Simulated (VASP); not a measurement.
Level of theory: PBE GGA, VASP's PBE PAW potentials (set 64) (plane waves; VASP).

The input files of a VASP run:

File KPOINTS:
```
Automatic mesh
0
Gamma
5 5 1
0 0 0
```

**INCAR**
```
ALGO  =  Normal
DIPOL  =  0.5 0.5 0.5
EDIFF  =  1E-6
ENCUT  =  450
GGA  =  PE
IDIPOL  =  3
ISMEAR  =  0
LASPH  =  .True.
LCHARG  =  .False.
LDIPOL  =  .True.
LMAXMIX  =  4
LORBIT  =  11
LREAL  =  .False.
LVHAR  =  .True.
LWAVE  =  .False.
NELM  =  100
NELMIN  =  4
PREC  =  Normal
SIGMA  =  0.05
SYSTEM  =  LiBr(100) slab
```

**POSCAR**
```
LiBr(100) slab
1.0
  3.8922293626   0.0000000000   0.0000000000
  0.0000000000   3.8922293626   0.0000000000
  0.0000000000   0.0000000000  31.5254518404
Li Br
6 6
Cart
  0.0000000000   1.9461146813   9.0516843485
  1.9461146813   3.8922293626  11.5192774842
  0.0000000000   1.9461146813  14.4084257779
  1.9461146813   0.0000000000  17.1170260625
  3.8922293626   1.9461146813  20.0061743562
  1.9461146813   0.0000000000  22.4737674919
  0.0000000000   1.9461146813  11.6356202570
  1.9461146813   0.0000000000   8.8035548309
  0.0000000000   1.9461146813  17.1529105574
  1.9461146813   0.0000000000  14.3725412830
  0.0000000000   1.9461146813  22.7218970095
  1.9461146813   0.0000000000  19.8898315834
```

POTCAR, in this order: Li_sv Br (PBE.64 set). Program: vasp_std. Read from the step before: WAVECAR.

Output of the run:

**OUTCAR**
```
 ion  position               nearest neighbor table
   1  0.000  0.500  0.287-   7 2.58
   2  0.500  0.000  0.365-
   3  0.000  0.500  0.457-
   4  0.500  0.000  0.543-
   5  0.000  0.500  0.635-
   6  0.500  0.000  0.713-  12 2.58
   7  0.000  0.500  0.369-   1 2.58
   8  0.500  0.000  0.279-
   9  0.000  0.500  0.544-
  10  0.500  0.000  0.456-
  11  0.000  0.500  0.721-
  12  0.500  0.000  0.631-   6 2.58
  LATTYP: Found a simple tetragonal cell.
 ALAT       =     3.8922293626
 C/A-ratio  =     8.0995873839
 Subroutine PRICEL returns:
 Original cell was already a primitive cell.
 Subroutine GETGRP returns: Found 16 space group operations
The static configuration has the point symmetry D_2d.
 The point group associated with its full space group is D_4h.
The dynamic configuration has the point symmetry D_2d.
 Subroutine INISYM returns: Found 16 space group operations
 Subroutine IBZKPT returns following result:
 Found      6 irreducible k-points:
...
```

### OSZICAR
```
       N       E                     dE             d eps       ncg     rms          rms(c)
DAV:   1    -0.397382807654E+02   -0.39738E+02   -0.33855E-05   563   0.349E-02    0.878E-03
DAV:   2    -0.397382796884E+02    0.10770E-05   -0.87401E-06   592   0.124E-02    0.279E-03
DAV:   3    -0.397382786200E+02    0.10684E-05   -0.12267E-06   448   0.694E-03    0.129E-03
DAV:   4    -0.397382780483E+02    0.57166E-06   -0.11182E-06   440   0.651E-03
   1 F= -.39738278E+02 E0= -.39738278E+02  d E =-.887946E-23
```

File OUTCAR:
```
------------------------ aborting loop because EDIFF is reached ----------------------------------------
  FORCE on cell =-STRESS in cart. coord.  units (eV):
  Direction    XX          YY          ZZ          XY          YZ          ZX
  --------------------------------------------------------------------------------------
  Total       -1.4075283     -1.4075283     -0.3405292      0.0000000      0.0000000     -0.0000000
  in kB       -4.7218213     -4.7218213     -1.1423701      0.0000000      0.0000000     -0.0000000
  external PRESSURE =      -3.5286709 kB  Pullay stress =       0.0000000 kB
  volume of cell :      477.59
      direct lattice vectors                 reciprocal lattice vectors
     3.892229363  0.000000000  0.000000000     0.256922166  0.000000000  0.000000000
     0.000000000  3.892229363  0.000000000     0.000000000  0.256922166  0.000000000
     0.000000000  0.000000000 31.525451840     0.000000000  0.000000000  0.031720402
 POSITION                                       TOTAL-FORCE (eV/Angst)
 -----------------------------------------------------------------------------------
      0.00000      1.94611      9.05168         0.000000     -0.000000     -0.016812
      1.94611      0.00000     11.51928         0.000000     -0.000000      0.004884
      0.00000      1.94611     14.40843         0.000000     -0.000000      0.019920
      1.94611      0.00000     17.11703        -0.000000      0.000000     -0.019920
      0.00000      1.94611     20.00617         0.000000     -0.000000     -0.004884
      1.94611      0.00000     22.47377         0.000000      0.000000      0.016812
      0.00000      1.94611     11.63562         0.000000      0.000000      0.011182
      1.94611      0.00000      8.80355        -0.000000     -0.000000     -0.006893
      0.00000      1.94611     17.15291         0.000000      0.000000      0.000684
      1.94611      0.00000     14.37254         0.000000     -0.000000     -0.000684
      0.00000      1.94611     22.72190         0.000000      0.000000      0.006893
      1.94611      0.00000     19.88983        -0.000000     -0.000000     -0.011182
 -----------------------------------------------------------------------------------
    total drift:                                0.000000      0.000000      0.000000
  FREE ENERGIE OF THE ION-ELECTRON SYSTEM (eV)
  ---------------------------------------------------
  free  energy   TOTEN  =       -39.7382780483 eV

  energy  without entropy=      -39.7382780483  energy(sigma->0) =      -39.73827805

 total charge

# of ion       s       p       d       tot
------------------------------------------
    1        2.004   0.031   0.000   2.035
    2        2.004   0.031   0.000   2.035
    3        2.004   0.031   0.000   2.035
    4        2.004   0.031   0.000   2.035
    5        2.004   0.031   0.000   2.035
    6        2.004   0.031   0.000   2.035
    7        1.602   3.315   0.005   4.922
    8        1.601   3.296   0.004   4.901
    9        1.602   3.308   0.005   4.915
   10        1.602   3.308   0.005   4.915
   11        1.601   3.296   0.004   4.901
   12        1.602   3.315   0.005   4.922
--------------------------------------------------
tot         21.633  20.026   0.027  41.685
```
(Selected blocks of OUTCAR.)

At this cut-off the stress carries a Pulay error, which pulls relaxed volumes low.

The cell is a thin slab with vacuum, built from LiBr (rock salt): (100) face.
